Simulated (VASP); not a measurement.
Level of theory: LDA (Ceperley-Alder, Perdew-Zunger), VASP's LDA PAW potentials (set 64) (plane waves; VASP).

A VASP calculation is set up with these files.

INCAR:
```
! general
SYSTEM              = InP
PREC                = Accurate
ENCUT               = 500
LREAL               = .False.
LASPH               = .True.

! electronic loop
EDIFF               = 1E-6
NELM                = 100
ALGO                = Normal
LMAXMIX             = 4

! smearing
ISMEAR              = 0
SIGMA               = 0.05

! ions
IBRION              = 2
NSW                 = 30
ISIF                = 3
EDIFFG              = -0.01

! output
LWAVE               = .False.
LCHARG              = .False.

! other
LATTICE_CONSTRAINTS = .FALSE. .FALSE. .TRUE.
```

File POSCAR:
```
InP
1.0
  4.0433135913   0.0000000000   0.0000000000
  0.0000000000   4.0433135913   0.0000000000
  0.0000000000   0.0000000000   5.9018221645
In P
2 2
Direct
  0.0000000000   0.0000000000   0.0000000000
  0.5000000000   0.5000000000   0.5000000000
  0.5000000000   0.0000000000   0.2500000000
  0.0000000000   0.5000000000   0.7500000000
```

File KPOINTS:
```
kpoints
0
Gamma
 6 6 4
0 0 0
```

POTCAR, in this order: In_d P (LDA.64 set). Program: vasp_std.

Output

File OSZICAR:
```
       N       E                     dE             d eps       ncg     rms          rms(c)
DAV:   1     0.294967135910E+03    0.29497E+03   -0.16579E+04  1320   0.185E+03
DAV:   2     0.105197809715E+02   -0.28445E+03   -0.27959E+03  1356   0.422E+02
DAV:   3    -0.190152991382E+02   -0.29535E+02   -0.29088E+02  1632   0.153E+02
DAV:   4    -0.201729564785E+02   -0.11577E+01   -0.11556E+01  1624   0.318E+01
DAV:   5    -0.202327506811E+02   -0.59794E-01   -0.59789E-01  2000   0.639E+00    0.890E+00
DAV:   6    -0.194087084971E+02    0.82404E+00   -0.17793E+00  1824   0.193E+01    0.509E+00
DAV:   7    -0.193263322922E+02    0.82376E-01   -0.66590E-01  2040   0.539E+00    0.163E+00
DAV:   8    -0.193141383862E+02    0.12194E-01   -0.87949E-02  2028   0.362E+00    0.730E-01
DAV:   9    -0.193132145415E+02    0.92384E-03   -0.14688E-02  1836   0.200E+00    0.254E-01
DAV:  10    -0.193128139250E+02    0.40062E-03   -0.16667E-03  2076   0.606E-01    0.113E-01
DAV:  11    -0.193128208514E+02   -0.69264E-05   -0.38320E-04  2066   0.186E-01    0.128E-01
DAV:  12    -0.193128175529E+02    0.32985E-05   -0.57197E-05  1758   0.559E-02    0.286E-02
DAV:  13    -0.193128174933E+02    0.59614E-07   -0.38416E-06  1290   0.170E-02
   1 F= -.19312817E+02 E0= -.19312817E+02  d E =-.193128E+02
       N       E                     dE             d eps       ncg     rms          rms(c)
DAV:   1    -0.193295301034E+02   -0.16713E-01   -0.49465E-01  1612   0.113E+01    0.804E-01
DAV:   2    -0.193176312898E+02    0.11899E-01   -0.37439E-02  1620   0.360E+00    0.335E-01
DAV:   3    -0.193147995291E+02    0.28318E-02   -0.69633E-03  1682   0.159E+00    0.125E-01
DAV:   4    -0.193146573546E+02    0.14217E-03   -0.64664E-04  1604   0.277E-01    0.720E-02
DAV:   5    -0.193146198822E+02    0.37472E-04   -0.61991E-05  2114   0.116E-01    0.320E-02
DAV:   6    -0.193146209457E+02   -0.10635E-05   -0.14014E-05  1610   0.354E-02    0.131E-02
DAV:   7    -0.193146208838E+02    0.61851E-07   -0.49502E-07   744   0.823E-03
   2 F= -.19314621E+02 E0= -.19314621E+02  d E =-.180339E-02
       N       E                     dE             d eps       ncg     rms          rms(c)
DAV:   1    -0.193150791448E+02   -0.45820E-03   -0.13628E-02  1606   0.186E+00    0.134E-01
DAV:   2    -0.193147486824E+02    0.33046E-03   -0.10405E-03  1598   0.607E-01    0.559E-02
DAV:   3    -0.193146708336E+02    0.77849E-04   -0.19492E-04  1694   0.266E-01    0.212E-02
DAV:   4    -0.193146670206E+02    0.38131E-05   -0.19537E-05  1578   0.480E-02    0.121E-02
DAV:   5    -0.193146658461E+02    0.11745E-05   -0.86193E-07   776   0.201E-02    0.281E-03
DAV:   6    -0.193146659339E+02   -0.87813E-07   -0.11015E-06   726   0.114E-02
   3 F= -.19314666E+02 E0= -.19314666E+02  d E =-.184844E-02
```

File OUTCAR:
```
------------------------ aborting loop because EDIFF is reached ----------------------------------------
  FORCE on cell =-STRESS in cart. coord.  units (eV):
  Direction    XX          YY          ZZ          XY          YZ          ZX
  --------------------------------------------------------------------------------------
  Total        1.1807902      1.1807902      0.0084239      0.0000000      0.0000000      0.0000000
  in kB       19.4668662     19.4668662      0.1388797      0.0000000      0.0000000      0.0000000
  external PRESSURE =      13.0242041 kB  Pullay stress =       0.0000000 kB
  volume of cell :       97.18
      direct lattice vectors                 reciprocal lattice vectors
     4.043313591  0.000000000  0.000000000     0.247321900  0.000000000  0.000000000
     0.000000000  4.043313591  0.000000000     0.000000000  0.247321900  0.000000000
     0.000000000  0.000000000  5.944460222     0.000000000  0.000000000  0.168223853
  FREE ENERGIE OF THE ION-ELECTRON SYSTEM (eV)
  ---------------------------------------------------
  free  energy   TOTEN  =       -19.3146659339 eV

  energy  without entropy=      -19.3146659339  energy(sigma->0) =      -19.31466593

 reached required accuracy - stopping structural energy minimisation
```
(Selected blocks of OUTCAR.)

### CONTCAR
```
InP
   1.00000000000000
     4.0433135912999996    0.0000000000000000    0.0000000000000000
     0.0000000000000000    4.0433135912999996    0.0000000000000000
     0.0000000000000000    0.0000000000000000    5.9444602219449783
  In              P
     2     2
Direct
     0.0000000000000000    0.0000000000000000    0.0000000000000000
     0.5000000000000000    0.5000000000000000    0.5000000000000000
     0.5000000000000000    0.0000000000000000    0.2500000000000000
     0.0000000000000000    0.5000000000000000    0.7500000000000000
```

The compound is InP in the zinc blende structure. This cell is a film held at an in-plane strain of -2 % and -2 %. Symmetry was kept, so distortions that lower it aren't found.
